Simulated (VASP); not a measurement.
Calculation: PBE GGA, VASP's PBE PAW potentials (set 64) (plane waves; VASP).

Input for VASP

File POSCAR:
```
C32GeSi31
1
    8.7583314356     0.0000000000     0.0000000000
    0.0000000000     8.7583314356    -0.0000000000
   -0.0000000000    -0.0000000000     8.7583314356
Si C Ge
31 32 1
Direct
  0.5000000000   0.0000000000   0.0000000000
  0.7500000000   0.2500000000   0.0000000000
  0.7500000000   0.0000000000   0.2500000000
  0.0000000000   0.0000000000   0.0000000000
  0.2500000000   0.2500000000   0.0000000000
  0.5000000000   0.5000000000   0.0000000000
  0.7500000000   0.7500000000   0.0000000000
  0.2500000000   0.0000000000   0.2500000000
  0.4972140000   0.2450620000   0.2548990000
  0.7487510000   0.4986100000   0.2517380000
  0.5000000000   0.0000000000   0.5000000000
  0.7530920000   0.2478430000   0.5054840000
  0.7500000000   0.0000000000   0.7500000000
  0.0000000000   0.5000000000   0.0000000000
  0.2500000000   0.7500000000   0.0000000000
  0.0000000000   0.2500000000   0.2500000000
  0.2464360000   0.5025720000   0.2513470000
  0.5009670000   0.7511950000   0.2477850000
  0.0000000000   0.0000000000   0.5000000000
  0.2545540000   0.2490840000   0.5005970000
  0.7447520000   0.7480670000   0.4992490000
  0.2500000000   0.0000000000   0.7500000000
  0.5021120000   0.2451930000   0.7500710000
  0.7464540000   0.5041320000   0.7494630000
  0.0000000000   0.7500000000   0.2500000000
  0.0000000000   0.5000000000   0.5000000000
  0.2521130000   0.7545600000   0.4980220000
  0.0000000000   0.2500000000   0.7500000000
  0.2551530000   0.4964200000   0.7552300000
  0.5040860000   0.7488860000   0.7549700000
  0.0000000000   0.7500000000   0.7500000000
  0.6250000000   0.1250000000   0.1250000000
  0.8750000000   0.3750000000   0.1250000000
  0.8750000000   0.1250000000   0.3750000000
  0.1250000000   0.1250000000   0.1250000000
  0.3750000000   0.3750000000   0.1250000000
  0.6250000000   0.6250000000   0.1250000000
  0.8750000000   0.8750000000   0.1250000000
  0.3750000000   0.1250000000   0.3750000000
  0.6255350000   0.3803590000   0.3795560000
  0.8750000000   0.6250000000   0.3750000000
  0.6250000000   0.1250000000   0.6250000000
  0.8750000000   0.3750000000   0.6250000000
  0.8750000000   0.1250000000   0.8750000000
  0.1250000000   0.6250000000   0.1250000000
  0.3750000000   0.8750000000   0.1250000000
  0.1250000000   0.3750000000   0.3750000000
  0.3762130000   0.6271890000   0.3754630000
  0.6250000000   0.8750000000   0.3750000000
  0.1250000000   0.1250000000   0.6250000000
  0.3763920000   0.3803710000   0.6268990000
  0.6222710000   0.6203040000   0.6269940000
  0.8750000000   0.8750000000   0.6250000000
  0.3750000000   0.1250000000   0.8750000000
  0.6250000000   0.3750000000   0.8750000000
  0.8750000000   0.6250000000   0.8750000000
  0.1250000000   0.8750000000   0.3750000000
  0.1250000000   0.6250000000   0.6250000000
  0.3750000000   0.8750000000   0.6250000000
  0.1250000000   0.3750000000   0.8750000000
  0.3750000000   0.6250000000   0.8750000000
  0.6250000000   0.8750000000   0.8750000000
  0.1250000000   0.8750000000   0.8750000000
  0.4993910000   0.4968400000   0.5044230000
```

**INCAR**
```
SYSTEM = C32GeSi31
PREC = Normal
ENCUT = 400
EDIFF = 1E-5
NELM = 100
ALGO = Fast
LREAL = Auto
LASPH = .TRUE.
ISMEAR = 0
SIGMA = 0.05
GGA = PE
LMAXMIX = 4
LWAVE = .TRUE.
LCHARG = .FALSE.
NELMIN = 4
ISYM = 0
NELECT = 255.0
ISPIN = 2
NUPDOWN = 1
MAGMOM = 64*0.0156
LORBIT = 10
IBRION = 2
ISIF = 2
NSW = 60
EDIFFG = -0.03
```

File KPOINTS:
```
Automatic mesh
0
Gamma
1 1 1
0 0 0
```

POTCAR, in this order: Si C Ge (PBE.64 set). Program: vasp_gam.

Output of the run:

File OSZICAR:
```
...
DAV:   2    -0.399469655938E+03   -0.17485E+04   -0.16503E+04   864   0.268E+02
DAV:   3    -0.536881864957E+03   -0.13741E+03   -0.13596E+03   744   0.765E+01
DAV:   4    -0.540521428126E+03   -0.36396E+01   -0.36270E+01   768   0.140E+01
DAV:   5    -0.540615692780E+03   -0.94265E-01   -0.94111E-01   760   0.219E+00    0.486E+01
RMM:   6    -0.482409076017E+03    0.58207E+02   -0.17184E+02   640   0.227E+01    0.229E+01
RMM:   7    -0.483593610401E+03   -0.11845E+01   -0.75997E+01   640   0.161E+01    0.108E+01
RMM:   8    -0.482693533090E+03    0.90008E+00   -0.90533E+00   640   0.637E+00    0.362E+00
RMM:   9    -0.482610808478E+03    0.82725E-01   -0.60084E-01   640   0.228E+00    0.136E+00
RMM:  10    -0.482556047411E+03    0.54761E-01   -0.11009E-01   643   0.737E-01    0.611E-01
RMM:  11    -0.482555044790E+03    0.10026E-02   -0.92327E-02   640   0.511E-01    0.340E-01
RMM:  12    -0.482564651983E+03   -0.96072E-02   -0.45755E-02   640   0.393E-01    0.430E-01
RMM:  13    -0.482557438345E+03    0.72136E-02   -0.99859E-03   640   0.192E-01    0.182E-01
RMM:  14    -0.482557101524E+03    0.33682E-03   -0.10048E-02   640   0.168E-01    0.296E-02
RMM:  15    -0.482557174753E+03   -0.73229E-04   -0.85041E-04   652   0.712E-02    0.357E-02
RMM:  16    -0.482557206528E+03   -0.31775E-04   -0.22407E-04   660   0.265E-02    0.400E-02
RMM:  17    -0.482557178592E+03    0.27936E-04   -0.44226E-05   479   0.130E-02    0.228E-02
RMM:  18    -0.482557176282E+03    0.23096E-05   -0.74983E-05   607   0.149E-02
   1 F= -.48255718E+03 E0= -.48254403E+03  d E =-.482557E+03  mag=     1.0000
       N       E                     dE             d eps       ncg     rms          rms(c)
DAV:   1    -0.483035909831E+03   -0.47873E+00   -0.24044E+02   664   0.398E+01    0.525E+00
RMM:   2    -0.483199846729E+03   -0.16394E+00   -0.56174E+00   640   0.584E+00    0.199E+00
RMM:   3    -0.483134890406E+03    0.64956E-01   -0.90838E-01   642   0.223E+00    0.134E+00
RMM:   4    -0.483128551446E+03    0.63390E-02   -0.21319E-01   645   0.979E-01    0.636E-01
RMM:   5    -0.483131424740E+03   -0.28733E-02   -0.39085E-02   684   0.437E-01    0.291E-01
RMM:   6    -0.483131972058E+03   -0.54732E-03   -0.71123E-03   670   0.193E-01    0.117E-01
RMM:   7    -0.483132076200E+03   -0.10414E-03   -0.13798E-03   668   0.859E-02    0.417E-02
RMM:   8    -0.483132099874E+03   -0.23674E-04   -0.30528E-04   681   0.409E-02    0.245E-02
RMM:   9    -0.483132105200E+03   -0.53260E-05   -0.70909E-05   560   0.201E-02
   2 F= -.48313211E+03 E0= -.48311548E+03  d E =-.574929E+00  mag=     1.0000
       N       E                     dE             d eps       ncg     rms          rms(c)
DAV:   1    -0.483458197640E+03   -0.32610E+00   -0.37731E+01   672   0.158E+01    0.160E+00
RMM:   2    -0.483472637515E+03   -0.14440E-01   -0.73544E-01   640   0.209E+00    0.773E-01
RMM:   3    -0.483461181042E+03    0.11456E-01   -0.13518E-01   640   0.824E-01    0.347E-01
RMM:   4    -0.483462217108E+03   -0.10361E-02   -0.28516E-02   646   0.362E-01    0.172E-01
RMM:   5    -0.483462490673E+03   -0.27356E-03   -0.45455E-03   667   0.155E-01    0.801E-02
RMM:   6    -0.483462592120E+03   -0.10145E-03   -0.10342E-03   664   0.710E-02    0.329E-02
RMM:   7    -0.483462606028E+03   -0.13908E-04   -0.20936E-04   677   0.313E-02    0.169E-02
RMM:   8    -0.483462608619E+03   -0.25913E-05   -0.44880E-05   508   0.153E-02
   3 F= -.48346261E+03 E0= -.48344708E+03  d E =-.905432E+00  mag=     1.0000
       N       E                     dE             d eps       ncg     rms          rms(c)
DAV:   1    -0.483536705836E+03   -0.74100E-01   -0.12399E+01   672   0.936E+00    0.964E-01
RMM:   2    -0.483544836578E+03   -0.81307E-02   -0.29761E-01   640   0.135E+00    0.504E-01
RMM:   3    -0.483540675897E+03    0.41607E-02   -0.57292E-02   640   0.532E-01    0.234E-01
RMM:   4    -0.483541324187E+03   -0.64829E-03   -0.14417E-02   656   0.241E-01    0.115E-01
RMM:   5    -0.483541398644E+03   -0.74457E-04   -0.19161E-03   653   0.105E-01    0.581E-02
RMM:   6    -0.483541442111E+03   -0.43467E-04   -0.48618E-04   661   0.506E-02    0.257E-02
RMM:   7    -0.483541450228E+03   -0.81172E-05   -0.97144E-05   635   0.219E-02
   4 F= -.48354145E+03 E0= -.48352454E+03  d E =-.788416E-01  mag=     1.0000
       N       E                     dE             d eps       ncg     rms          rms(c)
DAV:   1    -0.483548562626E+03   -0.71205E-02   -0.63493E-01   736   0.210E+00    0.218E-01
RMM:   2    -0.483548922688E+03   -0.36006E-03   -0.15066E-02   640   0.304E-01    0.113E-01
RMM:   3    -0.483548703771E+03    0.21892E-03   -0.29263E-03   640   0.119E-01    0.519E-02
RMM:   4    -0.483548735570E+03   -0.31799E-04   -0.73025E-04   649   0.541E-02    0.246E-02
RMM:   5    -0.483548740408E+03   -0.48375E-05   -0.10130E-04   627   0.237E-02    0.130E-02
RMM:   6    -0.483548742300E+03   -0.18920E-05   -0.23386E-05   415   0.111E-02
   5 F= -.48354874E+03 E0= -.48353208E+03  d E =-.861337E-01  mag=     1.0000
       N       E                     dE             d eps       ncg     rms          rms(c)
DAV:   1    -0.483566525005E+03   -0.17785E-01   -0.30038E+00   680   0.464E+00    0.465E-01
RMM:   2    -0.483567110687E+03   -0.58568E-03   -0.50654E-02   640   0.564E-01    0.209E-01
RMM:   3    -0.483566234800E+03    0.87589E-03   -0.98972E-03   640   0.225E-01    0.862E-02
RMM:   4    -0.483566319959E+03   -0.85159E-04   -0.21717E-03   647   0.967E-02    0.397E-02
RMM:   5    -0.483566345415E+03   -0.25457E-04   -0.39257E-04   679   0.423E-02    0.215E-02
RMM:   6    -0.483566349393E+03   -0.39777E-05   -0.65522E-05   558   0.189E-02
   6 F= -.48356635E+03 E0= -.48354876E+03  d E =-.176071E-01  mag=     1.0000
       N       E                     dE             d eps       ncg     rms          rms(c)
DAV:   1    -0.483566362216E+03   -0.16801E-04   -0.18375E-03   744   0.115E-01    0.125E-02
RMM:   2    -0.483566362176E+03    0.40502E-07   -0.31427E-05   442   0.140E-02    0.583E-03
RMM:   3    -0.483566361287E+03    0.88875E-06   -0.56373E-06   378   0.536E-03    0.262E-03
RMM:   4    -0.483566361279E+03    0.73014E-08   -0.12188E-06   330   0.232E-03
   7 F= -.48356636E+03 E0= -.48354880E+03  d E =-.176190E-01  mag=     1.0000
       N       E                     dE             d eps       ncg     rms          rms(c)
DAV:   1    -0.483570421085E+03   -0.40598E-02   -0.53738E-01   672   0.196E+00    0.210E-01
RMM:   2    -0.483570922008E+03   -0.50092E-03   -0.11388E-02   640   0.266E-01    0.102E-01
RMM:   3    -0.483570817793E+03    0.10422E-03   -0.20180E-03   647   0.102E-01    0.499E-02
RMM:   4    -0.483570819190E+03   -0.13975E-05   -0.48891E-04   656   0.462E-02    0.197E-02
RMM:   5    -0.483570826171E+03   -0.69812E-05   -0.84083E-05   573   0.197E-02
   8 F= -.48357083E+03 E0= -.48355263E+03  d E =-.446489E-02  mag=     1.0000
       N       E                     dE             d eps       ncg     rms          rms(c)
DAV:   1    -0.483570890182E+03   -0.70991E-04   -0.94112E-03   768   0.259E-01    0.287E-02
RMM:   2    -0.483570900537E+03   -0.10356E-04   -0.21438E-04   640   0.365E-02    0.143E-02
RMM:   3    -0.483570899565E+03    0.97195E-06   -0.41333E-05   489   0.146E-02    0.734E-03
RMM:   4    -0.483570899730E+03   -0.16428E-06   -0.80238E-06   377   0.629E-03
   9 F= -.48357090E+03 E0= -.48355262E+03  d E =-.453845E-02  mag=     1.0000
       N       E                     dE             d eps       ncg     rms          rms(c)
DAV:   1    -0.483572472511E+03   -0.15729E-02   -0.19603E-01   656   0.119E+00    0.129E-01
RMM:   2    -0.483572555615E+03   -0.83104E-04   -0.31153E-03   640   0.140E-01    0.656E-02
RMM:   3    -0.483572507757E+03    0.47858E-04   -0.68567E-04   645   0.583E-02    0.265E-02
RMM:   4    -0.483572518098E+03   -0.10341E-04   -0.15714E-04   669   0.260E-02    0.124E-02
RMM:   5    -0.483572519662E+03   -0.15641E-05   -0.21871E-05   407   0.110E-02
  10 F= -.48357252E+03 E0= -.48355377E+03  d E =-.161993E-02  mag=     1.0000
```

OUTCAR:
```
------------------------ aborting loop because EDIFF is reached ----------------------------------------
  FORCE on cell =-STRESS in cart. coord.  units (eV):
  Direction    XX          YY          ZZ          XY          YZ          ZX
  --------------------------------------------------------------------------------------
  Total       -9.8315206     -9.8385127     -9.8544597      0.4358420      0.7032207     -0.6108250
  in kB      -23.4459130    -23.4625875    -23.5006174      1.0393829      1.6770196     -1.4566769
  external PRESSURE =     -23.4697060 kB  Pullay stress =       0.0000000 kB
  volume of cell :      671.84
      direct lattice vectors                 reciprocal lattice vectors
     8.758331436  0.000000000  0.000000000     0.114176999  0.000000000  0.000000000
     0.000000000  8.758331436  0.000000000     0.000000000  0.114176999  0.000000000
     0.000000000  0.000000000  8.758331436     0.000000000  0.000000000  0.114176999
  FREE ENERGIE OF THE ION-ELECTRON SYSTEM (eV)
  ---------------------------------------------------
  free  energy   TOTEN  =      -483.5725196622 eV

  energy  without entropy=     -483.5350298205  energy(sigma->0) =     -483.55377474

 total charge

# of ion       s       p       d       tot
------------------------------------------
    1        0.698   0.969   0.000   1.667
    2        0.697   0.961   0.000   1.658
    3        0.697   0.961   0.000   1.659
    4        0.697   0.961   0.000   1.658
    5        0.697   0.961   0.000   1.659
    6        0.698   0.960   0.000   1.657
    7        0.697   0.961   0.000   1.658
    8        0.697   0.961   0.000   1.659
    9        0.698   0.965   0.000   1.663
   10        0.698   0.965   0.000   1.664
   11        0.698   0.960   0.000   1.657
   12        0.698   0.965   0.000   1.663
   13        0.697   0.961   0.000   1.659
   14        0.698   0.969   0.000   1.667
   15        0.697   0.961   0.000   1.658
   16        0.698   0.961   0.000   1.659
   17        0.698   0.965   0.000   1.664
   18        0.698   0.965   0.000   1.663
   19        0.698   0.969   0.000   1.667
   20        0.698   0.965   0.000   1.664
   21        0.698   0.965   0.000   1.663
   22        0.697   0.961   0.000   1.658
   23        0.698   0.965   0.000   1.663
   24        0.698   0.965   0.000   1.663
   25        0.697   0.961   0.000   1.658
   26        0.698   0.960   0.000   1.658
   27        0.698   0.965   0.000   1.663
   28        0.697   0.961   0.000   1.659
   29        0.698   0.965   0.000   1.664
   30        0.698   0.965   0.000   1.663
   31        0.697   0.961   0.000   1.659
   32        0.833   1.714   0.000   2.546
   33        0.833   1.714   0.000   2.546
   34        0.833   1.713   0.000   2.546
   35        0.832   1.711   0.000   2.543
   36        0.831   1.707   0.000   2.539
   37        0.831   1.707   0.000   2.538
   38        0.832   1.711   0.000   2.543
   39        0.831   1.707   0.000   2.538
   40        0.834   1.696   0.000   2.530
   41        0.831   1.707   0.000   2.538
   42        0.831   1.707   0.000   2.538
   43        0.831   1.707   0.000   2.538
   44        0.832   1.711   0.000   2.543
   45        0.833   1.713   0.000   2.545
   46        0.833   1.713   0.000   2.545
   47        0.831   1.707   0.000   2.538
   48        0.835   1.696   0.000   2.531
   49        0.831   1.707   0.000   2.538
   50        0.833   1.714   0.000   2.546
   51        0.834   1.696   0.000   2.530
   52        0.834   1.695   0.000   2.530
   53        0.833   1.714   0.000   2.546
   54        0.833   1.713   0.000   2.546
   55        0.831   1.707   0.000   2.538
   56        0.832   1.713   0.000   2.545
   57        0.833   1.713   0.000   2.546
   58        0.831   1.707   0.000   2.538
   59        0.831   1.707   0.000   2.538
   60        0.832   1.713   0.000   2.546
   61        0.831   1.707   0.000   2.538
   62        0.832   1.713   0.000   2.546
   63        0.832   1.711   0.000   2.543
   64        1.045   1.381   0.202   2.628
--------------------------------------------------
tot         49.309  85.914   0.202 135.425

 magnetization (x)

# of ion       s       p       d       tot
------------------------------------------
    1       -0.001   0.001   0.000   0.000
    2       -0.001   0.000   0.000  -0.000
    3       -0.001   0.000   0.000  -0.000
    4       -0.001   0.001   0.000   0.000
    5       -0.001   0.000   0.000  -0.000
    6       -0.001   0.001   0.000   0.000
    7       -0.001   0.000   0.000  -0.000
    8       -0.001   0.000   0.000  -0.000
    9       -0.001   0.001   0.000   0.000
   10       -0.001   0.001   0.000   0.000
   11       -0.001   0.001   0.000   0.000
   12       -0.001   0.001   0.000   0.000
   13       -0.001   0.000   0.000  -0.000
   14       -0.001   0.001   0.000   0.000
   15       -0.001   0.000   0.000  -0.000
   16       -0.001   0.000   0.000  -0.000
   17       -0.001   0.001   0.000   0.000
...
```
(Selected blocks of OUTCAR.)

**CONTCAR**
```
C32GeSi31
   1.00000000000000
     8.7583314356000006    0.0000000000000000    0.0000000000000000
     0.0000000000000000    8.7583314356000006    0.0000000000000000
     0.0000000000000000    0.0000000000000000    8.7583314356000006
  Si              C               Ge
    31    32     1
Direct
     0.5002082201368105    0.0000398178975214    0.0005542116484325
     0.7503553654839817    0.2496203273547777    0.0003902657088527
     0.7502929426397246    0.9998685461563583    0.2502731876860372
     0.0001593520632187    0.9999201464676697    0.0003402139289772
     0.2501162160658316    0.2497827782366562    0.0008658079896798
     0.5002285262868842    0.4997018319332989    0.0007589528830675
     0.7504322162603777    0.7500069296328140    0.0007639227570633
     0.2499487334439943    0.0001173868059022    0.2503203877683763
     0.5004831793666181    0.2484456654174681    0.2494417599938367
     0.7515556344596568    0.4993544290238280    0.2492875347151346
     0.5003088200789532    0.9997788121890363    0.5004931976592873
     0.7517404154227958    0.2485387904810470    0.5003881060394406
     0.7505092026624121    0.9998097983030620    0.7505824790127986
     0.9999909036676045    0.4999084620851195    0.0005089370796184
     0.2497050496709161    0.7501509408020034    0.0002372724617731
     0.0004234191487568    0.2498549983152483    0.2503306972318169
     0.2486394535393777    0.5003509988991499    0.2490577572222917
     0.4998016435600660    0.7513171945510362    0.2487564738210141
     0.0000595580825566    0.9998850355099930    0.5003265214823615
     0.2485783132635670    0.2483758046619506    0.5009809585181076
     0.7513795278777394    0.7511875195852280    0.5007425402832979
     0.2499809785737096    0.9997450697580745    0.7506052975247151
     0.4999412638358014    0.2482474767434696    0.7519553819643237
     0.7515305025134621    0.5001479823497792    0.7519986700927334
     0.9997841256910187    0.7501412979438079    0.2503947880077811
     0.0003291876297464    0.4999964498356867    0.5005887393909737
     0.2489161261531594    0.7514545729824704    0.5001465768106205
     0.0000850474258044    0.2498145170057562    0.7507674448634952
     0.2488645601470912    0.4994752451541007    0.7521602776609901
     0.5004456278991252    0.7513393908514940    0.7523217310990897
     0.0004035099065637    0.7499474856217616    0.7503292464592551
     0.6252298354318220    0.1244035577564331    0.1248455289081352
     0.8757138511360361    0.3746858588862433    0.1247391741603217
     0.8757728852909639    0.1244853929041700    0.3750543693201711
     0.1250148621063425    0.1250808296461819    0.1254142878412114
     0.3749725087872682    0.3749164241595795    0.1258332343846054
     0.6252659593518187    0.6248909024761907    0.1255496981589869
     0.8750126159026930    0.8751687507007884    0.1253980435530549
     0.3748537639252152    0.1249619942595178    0.3756065695077336
     0.6302604740825152    0.3696773139662354    0.3704772398147190
     0.8748815418584615    0.6249687838966291    0.3754642320410038
     0.6253681208179562    0.1248860849481304    0.6255303695500793
     0.8751427534935460    0.3751202330689965    0.6256644880010458
     0.8750314272717756    0.1250001084563456    0.8752918648273768
     0.1239748001622630    0.6254125223846062    0.1247049146904712
     0.3745399144375341    0.8758533795796064    0.1245021883236120
     0.1251579705259788    0.3750598778383580    0.3754293815873023
     0.3696217975313773    0.6305067697507157    0.3698736446984634
     0.6250416913888306    0.8748863157551481    0.3750864203174923
     0.1240755829532871    0.1241868073191878    0.6257157043442895
     0.3695524290990166    0.3694263910565118    0.6309607622558252
     0.6301543599801925    0.6303992332340702    0.6309429322377433
     0.8757514130294358    0.8755254711236456    0.6253806878237999
     0.3746787235001000    0.1243329882062008    0.8761854301614935
     0.6251227840677874    0.3747677637314075    0.8754229097811275
     0.8757685989687335    0.6253493414280373    0.8759524522437904
     0.1242498474373770    0.8757785179263080    0.3750741104633142
     0.1254713235887329    0.6250560467928705    0.6254808065461267
     0.3751151397993410    0.8749599863362530    0.6256486705058962
     0.1243598692937621    0.3747922371199132    0.8764093756512242
     0.3749359996935224    0.6249966120529106    0.8757350156419705
     0.6254624451542591    0.8757892004558130    0.8763623106570938
     0.1248860463711231    0.8750011139793757    0.8751339973512493
     0.4998470406036112    0.5000344862480447    0.5006498448840404
```

At this cut-off the stress carries a Pulay error, which pulls relaxed volumes low. The cell is charged, with a uniform compensating background. The supercell is sampled at Γ alone, which is coarse: total energies, pressure and levels can be off, energies of defects by several tenths of an eV.

The cell is a supercell with a defect, built from SiC (zinc blende): Ge_Si, charge +1.
